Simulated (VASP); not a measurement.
# MgCdS2 (P1) in VASP: further runs

Runs on MgCdS2. Level: r2SCAN. Tasks: single point.

All numbers are computed with VASP 6.6.1; they aren't measurements. Logs are shortened: lines on timing, memory, paths and dates and some standing lists are left out, and cuts for length are marked.

### Step 1. The cell of the first run

The typed cell holds 16 atoms: a = 7.566 Å, b = 7.566 Å, c = 5.352 Å, α = 90.00°, β = 90.00°, γ = 90.00°.

### Step 2. Single point, r2SCAN

POSCAR

```
MgCdS2
1.0
    7.5660285342      0.0000000000      0.0000000000
    0.0000000000      7.5660285342      0.0000000000
    0.0000000000      0.0000000000      5.3524469486
Mg S Cd
4 8 4
Direct
    0.0320008045      0.0274759736      0.0412379613
    0.0235181508      0.4646119142      0.0093820640
    0.4927513798     -0.0247572421     -0.0037399717
    0.4901185587      0.5246543787     -0.0142805712
    0.0055494107      0.0074321686      0.5384626934
    0.2633828290      0.2638682885      0.0007095820
   -0.0080795360      0.4828200136      0.4771086990
    0.2161279187      0.7556153105      0.0087072325
    0.5287119896     -0.0097822787      0.4519476836
    0.7070047352      0.2798259338     -0.0391409765
    0.5056828669      0.5085487033      0.5286647448
    0.7567107333      0.7438995207     -0.0198294352
    0.2443663795      0.2430241958      0.5065021711
    0.2541013415      0.7500507002      0.4554821418
    0.7568066885      0.2659179768      0.4978851777
    0.7477531937      0.7279618330      0.5095624536
```

INCAR.step1

```
SYSTEM = MgCdS2
  ALGO = Normal
  EDIFF = 1E-4
  ENCUT = 520
  GGA = PE
  ISMEAR = -1
  LASPH = .TRUE.
  LCHARG = .FALSE.
  LREAL = Auto
  LWAVE = .TRUE.
  NBANDS = 66
  NELM = 100
  PREC = Accurate
  SIGMA = 0.146
```

INCAR.step2

```
SYSTEM = MgCdS2
  ALGO = Normal
  EDIFF = 1E-7
  ENCUT = 520
  ISIF = 2
  ISMEAR = -1
  ISTART = 1
  LASPH = .TRUE.
  LCHARG = .FALSE.
  LMIXTAU = .TRUE.
  LREAL = Auto
  LWAVE = .FALSE.
  METAGGA = R2SCAN
  NBANDS = 66
  NELM = 100
  PREC = Accurate
  SIGMA = 0.146
```

KPOINTS

```
k-points
0
G
  2 2 2
  0 0 0
```

Potentials or basis: VASP PAW PBE potentials, release 64 (Mg, S, Cd).

Command:

```console
$ cat potpaw_PBE.64/Mg/POTCAR potpaw_PBE.64/S/POTCAR potpaw_PBE.64/Cd/POTCAR > POTCAR
$ cp INCAR.step1 INCAR
$ mpirun -np 1 vasp_std > vasp.out
$ cp INCAR.step2 INCAR
$ mpirun -np 1 vasp_std > vasp.out
```

OUTCAR:

```text
SYSTEM = MgCdS2
   EDIFF = 1E-7
   ENCUT = 520
   ISIF = 2
   ISMEAR = -1
   ISTART = 1
   LASPH = .TRUE.
   LREAL = Auto
   METAGGA = R2SCAN
   NELM = 100
   PREC = Accurate

 ion  position               nearest neighbor table
   1  0.032  0.027  0.041-   8 2.49   6 2.51   5 2.67   5 2.70  12 3.01  10 3.14   2 3.31  13 3.38
                            14 3.49   3 3.52  13 3.67  15 3.68
   2  0.024  0.465  0.009-   6 2.37   7 2.52   8 2.64  10 2.79   7 2.86  12 2.93   1 3.31  13 3.56
                             4 3.56  13 3.58  15 3.63  14 3.66  15 3.72
   3  0.493  0.975  0.996-   9 2.46  12 2.66   8 2.67   6 2.79  10 2.82   9 2.93   4 3.41  14 3.49
                             1 3.52
   4  0.490  0.525  0.986-  11 2.45  10 2.48  12 2.61   6 2.62   8 2.71  11 2.91   3 3.41  14 3.52
                            16 3.56   2 3.56
   5  0.006  0.007  0.538-  13 2.54   1 2.67   1 2.70  15 2.72  14 2.74  16 2.88
   6  0.263  0.264  0.001-   2 2.37   1 2.51   4 2.62  13 2.65  13 2.72   3 2.79
   7  0.992  0.483  0.477-  15 2.42   2 2.52  16 2.62  13 2.64  14 2.83   2 2.86
   8  0.216  0.756  0.009-  14 2.41   1 2.49   2 2.64   3 2.67   4 2.71  14 2.98
   9  0.529  0.990  0.452-   3 2.46  16 2.60  15 2.72  14 2.76  13 2.89   3 2.93
  10  0.707  0.280  0.961-   4 2.48  15 2.51   2 2.79   3 2.82  15 2.90   1 3.14
  11  0.506  0.509  0.529-   4 2.45  16 2.47  15 2.65  14 2.67  13 2.82   4 2.91
  12  0.757  0.744  0.980-  16 2.52   4 2.61   3 2.66  16 2.84   2 2.93   1 3.01
  13  0.244  0.243  0.507-   5 2.54   7 2.64   6 2.65   6 2.72  11 2.82   9 2.89   1 3.38   2 3.56
                             2 3.58   1 3.67  15 3.69  14 3.74
  14  0.254  0.750  0.455-   8 2.41  11 2.67   5 2.74   9 2.76   7 2.83   8 2.98   1 3.49   3 3.49
                             4 3.52   2 3.66  13 3.74  16 3.75
  15  0.757  0.266  0.498-   7 2.42  10 2.51  11 2.65   9 2.72   5 2.72  10 2.90  16 3.50   2 3.63
                             1 3.68  13 3.69   2 3.72
  16  0.748  0.728  0.510-  11 2.47  12 2.52   9 2.60   7 2.62  12 2.84   5 2.88  15 3.50   4 3.56
                            14 3.75

  LATTYP: Found a simple tetragonal cell.
 ALAT       =     7.5660285342
 C/A-ratio  =     0.7074315044

  Lattice vectors:

 A1 = (   7.5660285342,   0.0000000000,   0.0000000000)
 A2 = (   0.0000000000,   7.5660285342,   0.0000000000)
 A3 = (   0.0000000000,   0.0000000000,   5.3524469486)

Analysis of symmetry for initial positions (statically):
=====================================================================
 Subroutine PRICEL returns:
 Original cell was already a primitive cell.

 Routine SETGRP: Setting up the symmetry group for a
 simple tetragonal supercell.

 Subroutine GETGRP returns: Found  1 space group operations
 (whereof  1 operations were pure point group operations)
 out of a pool of 16 trial point group operations.

The static configuration has the point symmetry C_1 .

Analysis of symmetry for dynamics (positions and initial velocities):
=====================================================================
 Subroutine PRICEL returns:
 Original cell was already a primitive cell.

 Routine SETGRP: Setting up the symmetry group for a
 simple tetragonal supercell.

 Subroutine GETGRP returns: Found  1 space group operations
 (whereof  1 operations were pure point group operations)
 out of a pool of 16 trial point group operations.

The dynamic configuration has the point symmetry C_1 .

 Subroutine INISYM returns: Found  1 space group operations
 (whereof  1 operations are pure point group operations),
 and found     1 'primitive' translations

----------------------------------------------------------------------------------------

                                     Primitive cell

  volume of cell :     306.3997

  direct lattice vectors                    reciprocal lattice vectors
     7.566028534  0.000000000  0.000000000     0.132169737  0.000000000  0.000000000
     0.000000000  7.566028534  0.000000000     0.000000000  0.132169737  0.000000000
     0.000000000  0.000000000  5.352446949     0.000000000  0.000000000  0.186830437

  length of vectors
     7.566028534  7.566028534  5.352446949     0.132169737  0.132169737  0.186830437

  position of ions in fractional coordinates (direct lattice)
     0.032000805  0.027475974  0.041237961
     0.023518151  0.464611914  0.009382064
     0.492751380  0.975242758  0.996260028
     0.490118559  0.524654379  0.985719429
     0.005549411  0.007432169  0.538462693
     0.263382829  0.263868288  0.000709582
[... 8 lines left out ...]
     0.756806688  0.265917977  0.497885178
     0.747753194  0.727961833  0.509562454

  ion indices of the primitive-cell ions
   primitive index   ion index
                 1           1
                 2           2
                 3           3
                 4           4
                 5           5
                 6           6
[... 8 lines left out ...]
                15          15
                16          16

----------------------------------------------------------------------------------------

 KPOINTS: k-points

Automatic generation of k-mesh.
 Grid dimensions read from file:
 generate k-points for:    2    2    2

 Generating k-lattice:

  Cartesian coordinates                     Fractional coordinates (reciprocal lattice)
     0.066084868  0.000000000  0.000000000     0.500000000  0.000000000  0.000000000
     0.000000000  0.066084868  0.000000000     0.000000000  0.500000000  0.000000000
     0.000000000  0.000000000  0.093415218     0.000000000  0.000000000  0.500000000

  Length of vectors
     0.066084868  0.066084868  0.093415218

  Shift w.r.t. Gamma in fractional coordinates (k-lattice)
     0.000000000  0.000000000  0.000000000

 Subroutine IBZKPT returns following result:
 ===========================================

 Found      8 irreducible k-points:

 Following reciprocal coordinates:
            Coordinates               Weight
  0.000000  0.000000  0.000000      1.000000
  0.500000  0.000000  0.000000      1.000000
  0.000000  0.500000  0.000000      1.000000
  0.500000  0.500000  0.000000      1.000000
  0.000000  0.000000  0.500000      1.000000
  0.500000  0.000000  0.500000      1.000000
  0.000000  0.500000  0.500000      1.000000
  0.500000  0.500000  0.500000      1.000000
   k-points           NKPTS =      8   k-points in BZ     NKDIM =      8   number of bands    NBANDS=     66
   number of dos      NEDOS =    301   number of ions     NIONS =     16
   total plane-waves  NPLWV = 125440
   dimension x,y,z NGX =    56 NGY =   56 NGZ =   40
   dimension x,y,z NGXF=   112 NGYF=  112 NGZF=   80
   ions per type =               4   8   4
   NGX,Y,Z   is equivalent  to a cutoff of  12.30, 12.30, 12.42 a.u.
   NGXF,Y,Z  is equivalent  to a cutoff of  24.61, 24.61, 24.85 a.u.
 SYSTEM =  MgCdS2
   PREC   = accura    normal or accurate (medium, high low for compatibility)
   ISTART =      1    job   : 0-new  1-cont  2-samecut
   ICHARG =      0    charge: 1-file 2-atom 10-const
   ISPIN  =      1    spin polarized calculation?
   LNONCOLLINEAR =      F non collinear calculations
   LSORBIT =      F    spin-orbit coupling
   LASPH  =      T    aspherical Exc in radial PAW
   ENCUT  =  520.0 eV  38.22 Ry    6.18 a.u.  14.07 14.07  9.95*2*pi/ulx,y,z
   NELM   =    100;   NELMIN=  2; NELMDL=  0     # of ELM steps
   EDIFF  = 0.1E-06   stopping-criterion for ELM
   LREAL  =      T    real-space projection
   EDIFFG = 0.1E-05   stopping-criterion for IOM
   NSW    =      0    number of steps for IOM
   IBRION =     -1    ionic relax: 0-MD 1-quasi-New 2-CG
   NFREE  =      0    steps in history (QN), initial steepest desc. (CG)
   ISIF   =      2    stress and relaxation
   ISYM   =      2    0-nonsym 1-usesym 2-fastsym
   POTIM  = 0.5000    time-step for ionic-motion
   TEBEG  =    0.0;   TEEND  =   0.0 temperature during run
   PSTRESS=    0.0 pullay stress
   NELECT =     104.0000    total number of electrons
   NUPDOWN=      -1.0000    fix difference up-down
   EMIN   =  10.00;   EMAX   =-10.00  energy-range for DOS
   EFERMI =   0.00;   METHOD = LEGACY
   ISMEAR =    -1;   SIGMA  =   0.15  broadening in eV -4-tet -1-fermi 0-gaus
   EFERMI_NEDOS =   21; number of points for ismear=-14 and -15
   IALGO  =     38    algorithm
   IMIX   =      4    mixing-type and parameters
     AMIX     =   0.40;   BMIX     =  1.00
     AMIX_MAG =   1.60;   BMIX_MAG =  1.00
  volume/ion in A,a.u.               =      19.15       129.23
  Fermi-wavevector in a.u.,A,eV,Ry     =   1.141975  2.158019 17.743444  1.304106
  Thomas-Fermi vector in A             =   2.278674
   LORBIT       =      0    0 simple, 1 ext, 2 COOP (PROOUT), +10 PAW based schemes
   METAGGA = R2SCAN    functional components
   LHFCALC =     F    Hartree Fock is set to
   AEXX    =    0.0000 exact exchange contribution
   IVDW    =     0    specifies the selected vdW correction
   LEPSILON=     F    determine dielectric tensor
   LRPA    =     F    only Hartree local field effects (RPA)
 non-spin polarized calculation
  energy-cutoff  :      520.00
  volume of cell :      306.40
 maximum number of plane-waves:      8340
   NGX = 29   NGY = 29   NGZ = 19

 number of electron     104.0000005 magnetization

 Free energy of the ion-electron system (eV)
  ---------------------------------------------------
  ext. energy  EPLUGINS =         0.00000000
  ---------------------------------------------------
  free energy    TOTEN  =      -177.43392035 eV

  energy without entropy =     -177.39989862  energy(sigma->0) =     -177.41690948

 E-fermi :   4.0817     XC(G=0): -10.4989

 val. band max:        3.5878258581   @ k =   0.5000   0.5000   0.5000
 cond. band min:       4.4044367379   @ k =   0.0000   0.0000   0.0000
 fundamental gap:      0.8166108798
 Fermi energy:         4.0816822871

 k-point     1 :       0.0000    0.0000    0.0000
  band No.  band energies     occupation
      1     -10.4026      2.00000
      2      -9.6427      2.00000
      3      -9.5233      2.00000
      4      -9.3466      2.00000
      5      -9.0822      2.00000
      6      -8.9177      2.00000
[... 525 lines left out ...]
     63       9.6601      0.00000
     64       9.8790      0.00000
 [bands above 64 left out]

------------------------ aborting loop because EDIFF is reached ----------------------------------------

  FORCE on cell =-STRESS in cart. coord.  units (eV):
  Direction    XX          YY          ZZ          XY          YZ          ZX
  --------------------------------------------------------------------------------------
  -------------------------------------------------------------------------------------
  Total        5.0032746      6.6574092      5.6976537      0.1127123     -0.5349567      0.2478312
  in kB       26.1623411     34.8118827     29.7932796      0.5893775     -2.7973117      1.2959203
  external PRESSURE =      30.2558345 kB  Pullay stress =       0.0000000 kB

 VOLUME and BASIS-vectors are now :
 -----------------------------------------------------------------------------
  energy-cutoff  :      520.00
  volume of cell :      306.40
      direct lattice vectors                 reciprocal lattice vectors
     7.566028534  0.000000000  0.000000000     0.132169737  0.000000000  0.000000000
     0.000000000  7.566028534  0.000000000     0.000000000  0.132169737  0.000000000
     0.000000000  0.000000000  5.352446949     0.000000000  0.000000000  0.186830437

 POSITION                                       TOTAL-FORCE (eV/Angst)
 -----------------------------------------------------------------------------------
      0.24212      0.20788      0.22072        -1.028080     -0.471713     -0.284211
      0.17794      3.51527      0.05022        -1.436698      0.988722     -0.328992
      3.72817      7.37871      5.33243         0.800700      0.347430     -0.397604
      3.70825      3.96955      5.27601         0.455570      0.042466      0.440993
      0.04199      0.05623      2.88209         0.245650     -0.367460     -0.553656
      1.99276      1.99644      0.00380         0.014898     -0.730787      0.163648
[... 8 lines left out ...]
      5.72602      2.01194      2.66490        -0.867341     -1.209298     -0.588026
      5.65752      5.50778      2.72741         0.706877      0.819302     -0.549875
 -----------------------------------------------------------------------------------
    total drift:                               -0.004274     -0.000842      0.003209

  FREE ENERGIE OF THE ION-ELECTRON SYSTEM (eV)
  ---------------------------------------------------
  free  energy   TOTEN  =      -177.4339203499 eV

  energy  without entropy=     -177.3998986181  energy(sigma->0) =     -177.41690948
```

Run time: 21 min. Hardware: 1 thread of Intel Xeon 8259CL, shared host; peak memory 0.42 GiB.

What came out:

```
Free energy            : -177.4339 eV
Pressure               : 3.0 GPa
Largest force          : 2.191 eV/Å
Band gap on the k mesh : 0.82 eV (least direct gap 1.10 eV)
```

Forces on the atoms (eV/Å):
```
Mg  -1.028 -0.472 -0.284
Mg  -1.437  0.989 -0.329
Mg   0.801  0.347 -0.398
Mg   0.456  0.042  0.441
S    0.246 -0.367 -0.554
S    0.015 -0.731  0.164
S    1.208  0.926  0.117
S    0.822 -0.119 -1.451
S   -0.873  0.433  0.698
S    1.230 -1.020  1.406
S   -1.922 -0.284 -1.012
S   -0.333  0.533  0.929
Cd   0.866  0.081 -0.056
Cd   0.111  0.031  1.466
Cd  -0.867 -1.209 -0.588
Cd   0.707  0.819 -0.550
```

Levels at points of the mesh, in eV from the valence-band top:
```tsv
k point	band 50	band 51	band 52	band 53	band 54	band 55
(0.00, 0.00, 0.00)	-0.59	-0.32	-0.28	0.82	1.23	2.53
(0.50, 0.00, 0.00)	-1.10	-0.74	-0.28	2.28	2.66	2.86
(0.00, 0.50, 0.00)	-1.24	-0.64	-0.61	2.34	2.43	3.02
(0.50, 0.50, 0.00)	-1.43	-1.28	-1.26	3.32	3.39	3.93
(0.00, 0.00, 0.50)	-0.32	-0.21	-0.16	3.45	3.67	3.80
(0.50, 0.00, 0.50)	-0.74	-0.66	-0.53	3.97	4.12	4.19
(0.00, 0.50, 0.50)	-0.96	-0.53	-0.39	3.83	4.06	4.16
(0.50, 0.50, 0.50)	-0.51	-0.05	0.00	4.19	4.44	4.60
```

Caveat: the k points lie up to 0.59 Å⁻¹ apart; the atoms stand as in a frame of molecular dynamics; the PAW data sets were made with another functional, which shifts forces and pressure a little.

(Part 1 of 2 ends here.)
